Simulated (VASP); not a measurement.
Method: PBEsol GGA, VASP's PBE PAW potentials (set 64) (plane waves; VASP).

Input for VASP

**POSCAR**
```
BaS2
1
    4.6043317316    -2.3708598563    -0.0091599927
    4.6043317316     2.3708598563    -0.0091599927
   -4.2107847828     0.0000000000     7.9249756167
Ba S
2 4
Direct
  0.1421312432   0.8578687568   0.2500000000
  0.8578687568   0.1421312432   0.7500000000
  0.4841595346   0.1952695479   0.9790873952
  0.5158404654   0.8047304521   0.0209126048
  0.8047304521   0.5158404654   0.5209126048
  0.1952695479   0.4841595346   0.4790873952
```

**KPOINTS**
```
K-points
0
Gamma
  5 5 3
```

**INCAR**
```
SYSTEM = BaS2
PREC = Accurate
ENCUT = 400
EDIFF = 1E-6
NELM = 100
ALGO = Normal
LREAL = .FALSE.
LASPH = .TRUE.
ISMEAR = 0
SIGMA = 0.05
GGA = PS
LMAXMIX = 4
LWAVE = .FALSE.
LCHARG = .FALSE.
IBRION = 2
ISIF = 3
NSW = 60
EDIFFG = -0.02
```

POTCAR, in this order: Ba_sv S (PBE.64 set). Program: vasp_std.

What VASP printed:

OSZICAR:
```
       N       E                     dE             d eps       ncg     rms          rms(c)
DAV:   1     0.270478600476E+03    0.27048E+03   -0.16922E+04  1248   0.119E+03
DAV:   2    -0.113385466140E+02   -0.28182E+03   -0.27734E+03  1892   0.246E+02
DAV:   3    -0.304538572107E+02   -0.19115E+02   -0.19060E+02  1534   0.705E+01
DAV:   4    -0.309805108030E+02   -0.52665E+00   -0.52617E+00  2040   0.111E+01
DAV:   5    -0.309848713429E+02   -0.43605E-02   -0.43596E-02  1620   0.106E+00    0.136E+01
DAV:   6    -0.305848837624E+02    0.39999E+00   -0.65611E-01  1534   0.327E+00    0.835E+00
DAV:   7    -0.305307279150E+02    0.54156E-01   -0.51347E-01  1634   0.329E+00    0.102E+00
DAV:   8    -0.305291732031E+02    0.15547E-02   -0.60979E-02  1568   0.114E+00    0.286E-01
DAV:   9    -0.305300037150E+02   -0.83051E-03   -0.27614E-03  1678   0.269E-01    0.116E-01
DAV:  10    -0.305306030264E+02   -0.59931E-03   -0.38375E-04  1520   0.102E-01    0.439E-02
DAV:  11    -0.305308695282E+02   -0.26650E-03   -0.22279E-04  1552   0.774E-02    0.144E-02
DAV:  12    -0.305308913256E+02   -0.21797E-04   -0.25623E-05  1656   0.252E-02    0.743E-03
DAV:  13    -0.305308922082E+02   -0.88263E-06   -0.13124E-06  1192   0.605E-03
   1 F= -.30530892E+02 E0= -.30530892E+02  d E =-.305309E+02
       N       E                     dE             d eps       ncg     rms          rms(c)
DAV:   1    -0.305341823801E+02   -0.32911E-02   -0.16640E-01  1276   0.207E+00    0.276E-01
DAV:   2    -0.305333176338E+02    0.86475E-03   -0.63306E-03  1596   0.461E-01    0.120E-01
DAV:   3    -0.305328303662E+02    0.48727E-03   -0.69075E-04  1588   0.149E-01    0.564E-02
DAV:   4    -0.305327580352E+02    0.72331E-04   -0.23136E-04  1880   0.812E-02    0.321E-02
DAV:   5    -0.305327616306E+02   -0.35953E-05   -0.18659E-05  1788   0.223E-02    0.657E-03
DAV:   6    -0.305327623353E+02   -0.70476E-06   -0.26260E-06  1288   0.807E-03
   2 F= -.30532762E+02 E0= -.30532762E+02  d E =-.187013E-02
       N       E                     dE             d eps       ncg     rms          rms(c)
DAV:   1    -0.305392274230E+02   -0.64658E-02   -0.56812E-01  1254   0.383E+00    0.518E-01
DAV:   2    -0.305362826394E+02    0.29448E-02   -0.21613E-02  1584   0.853E-01    0.222E-01
DAV:   3    -0.305346299684E+02    0.16527E-02   -0.23282E-03  1568   0.273E-01    0.105E-01
DAV:   4    -0.305343747770E+02    0.25519E-03   -0.79976E-04  1880   0.151E-01    0.598E-02
DAV:   5    -0.305343824229E+02   -0.76459E-05   -0.64471E-05  1774   0.414E-02    0.121E-02
DAV:   6    -0.305343836744E+02   -0.12515E-05   -0.10149E-05  1630   0.155E-02    0.654E-03
DAV:   7    -0.305343847391E+02   -0.10647E-05   -0.81103E-07   834   0.581E-03    0.214E-03
DAV:   8    -0.305343850340E+02   -0.29494E-06   -0.14841E-07   756   0.257E-03
   3 F= -.30534385E+02 E0= -.30534385E+02  d E =-.349283E-02
       N       E                     dE             d eps       ncg     rms          rms(c)
DAV:   1    -0.305345847970E+02   -0.20006E-03   -0.19516E-02  1266   0.711E-01    0.947E-02
DAV:   2    -0.305344824500E+02    0.10235E-03   -0.74093E-04  1584   0.158E-01    0.412E-02
DAV:   3    -0.305344248902E+02    0.57560E-04   -0.81732E-05  1570   0.513E-02    0.189E-02
DAV:   4    -0.305344172120E+02    0.76783E-05   -0.27112E-05  1888   0.278E-02    0.108E-02
DAV:   5    -0.305344183058E+02   -0.10938E-05   -0.18602E-06   964   0.753E-03    0.235E-03
DAV:   6    -0.305344185905E+02   -0.28468E-06   -0.41026E-07   744   0.364E-03
   4 F= -.30534419E+02 E0= -.30534419E+02  d E =-.352638E-02
       N       E                     dE             d eps       ncg     rms          rms(c)
DAV:   1    -0.305357594541E+02   -0.13411E-02   -0.70074E-02  1248   0.140E+00    0.188E-01
DAV:   2    -0.305350133062E+02    0.74615E-03   -0.26806E-03  1488   0.279E-01    0.943E-02
DAV:   3    -0.305347732689E+02    0.24004E-03   -0.52376E-04  1652   0.119E-01    0.324E-02
DAV:   4    -0.305347554881E+02    0.17781E-04   -0.50453E-05  1832   0.373E-02    0.229E-02
DAV:   5    -0.305347516816E+02    0.38064E-05   -0.11381E-05  1782   0.173E-02    0.490E-03
DAV:   6    -0.305347509717E+02    0.70987E-06   -0.59251E-07   780   0.452E-03
   5 F= -.30534751E+02 E0= -.30534751E+02  d E =-.332381E-03
```

**OUTCAR**
```
------------------------ aborting loop because EDIFF is reached ----------------------------------------
  FORCE on cell =-STRESS in cart. coord.  units (eV):
  Direction    XX          YY          ZZ          XY          YZ          ZX
  --------------------------------------------------------------------------------------
  Total       -0.0414186     -0.0740059      0.0341581      0.0000000      0.0000000     -0.0053997
  in kB       -0.3855632     -0.6889173      0.3179761      0.0000000      0.0000000     -0.0502656
  external PRESSURE =      -0.2521681 kB  Pullay stress =       0.0000000 kB
  volume of cell :      172.11
      direct lattice vectors                 reciprocal lattice vectors
     4.560380708 -2.370329120 -0.009984677     0.109765766 -0.210941171  0.057456375
     4.560380708  2.370329120 -0.009984677     0.109765766  0.210941171  0.057456375
    -4.171954981  0.000000000  7.970183177     0.000275019  0.000000000  0.125611588
 POSITION                                       TOTAL-FORCE (eV/Angst)
 -----------------------------------------------------------------------------------
      3.51739      1.69990      1.98256         0.000000      0.015892      0.000000
      1.43141     -1.69990      5.96765         0.000000     -0.015892      0.000000
     -0.97667     -0.68021      7.79309        -0.005983     -0.002726      0.018299
      5.92548      0.68021      0.15713         0.005983      0.002726     -0.018299
      3.83950     -0.68021      4.14222         0.005983     -0.002726     -0.018299
      1.10931      0.68021      3.80800        -0.005983      0.002726      0.018299
 -----------------------------------------------------------------------------------
    total drift:                                0.000000     -0.000000      0.000000
  FREE ENERGIE OF THE ION-ELECTRON SYSTEM (eV)
  ---------------------------------------------------
  free  energy   TOTEN  =       -30.5347509717 eV

  energy  without entropy=      -30.5347509717  energy(sigma->0) =      -30.53475097

 reached required accuracy - stopping structural energy minimisation
```
(Selected blocks of OUTCAR.)

CONTCAR:
```
BaS2
   1.00000000000000
     4.5603807081891690   -2.3703291202267383   -0.0099846769104791
     4.5603807081891690    2.3703291202267383   -0.0099846769104791
    -4.1719549813398551    0.0000000000000000    7.9701831765446727
  Ba              S
     2     4
Direct
     0.1414213975780118    0.8585786024219881    0.2500000000000000
     0.8585786024219881    0.1414213975780118    0.7500000000000000
     0.4840421972651004    0.1970732963798418    0.9786335548261837
     0.5159578027348996    0.8029267036201581    0.0213664451738162
     0.8029267036201581    0.5159578027348996    0.5213664451738163
     0.1970732963798418    0.4840421972651004    0.4786335548261839
```

The structure comes from a computed database's BaS2 entry (C2/c); how it stands against other phases isn't given here. This run relaxes it. Symmetry was kept, so distortions that lower it aren't found. The start is the result of an earlier pass.
